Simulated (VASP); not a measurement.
All values below come from PBE GGA, VASP's PBE PAW potentials (set 64) (plane waves; VASP).

A VASP calculation is set up with these files.

### INCAR
```
SYSTEM=Na
PREC=Accurate; ENCUT=400; LREAL=.FALSE.
LASPH=.TRUE.; ISYM=0
EDIFF=1E-6; NELM=100; ALGO=Normal
ISMEAR=1; SIGMA=0.1
GGA=PE
ISIF=2
LWAVE=.FALSE.; LCHARG=.FALSE.
```

KPOINTS:
```
Automatic mesh
0
gamma
  11 11 11
```

**POSCAR**
```
Na
1.0
 -2.1643130000   2.1486270000   2.1734010000
  2.1643130000  -2.1486270000   2.1734010000
  2.1643130000   2.1486270000  -2.1734010000
Na
1
direct
  0.0000000000   0.0000000000   0.0000000000
```

POTCAR, in this order: Na_pv (PBE.64 set). Program: vasp_std.

Predict the energy per atom (σ→0), band gap (on the k-mesh).

The energy per atom (σ→0) comes out as -1.307 eV/atom and the band gap (on the k-mesh) comes out as none (metal, semimetal or under 0.01 eV).

File OSZICAR:
```
...
DAV:   3    -0.130360474444E+01   -0.36771E+00   -0.36771E+00 11942   0.264E+01
DAV:   4    -0.130695306046E+01   -0.33483E-02   -0.33483E-02 11557   0.215E+00
DAV:   5    -0.130699605889E+01   -0.42998E-04   -0.42998E-04 12222   0.206E-01    0.205E-01
DAV:   6    -0.130684275056E+01    0.15331E-03   -0.54404E-04 11172   0.374E-01    0.139E-01
DAV:   7    -0.130677923883E+01    0.63512E-04   -0.11567E-03  9842   0.453E-01    0.149E-02
DAV:   8    -0.130677040590E+01    0.88329E-05   -0.53433E-05 11781   0.162E-01    0.311E-03
DAV:   9    -0.130677118821E+01   -0.78231E-06   -0.23390E-07  5726   0.693E-03
   1 F= -.13067712E+01 E0= -.13067077E+01  d E =-.190498E-03
```

The compound is Na in the bcc structure. The cell was not relaxed at this level and is slightly strained from cubic to orthorhombic. The run is one of a series of settings (ISYM = 0 against the base run), some of them coarse on purpose.
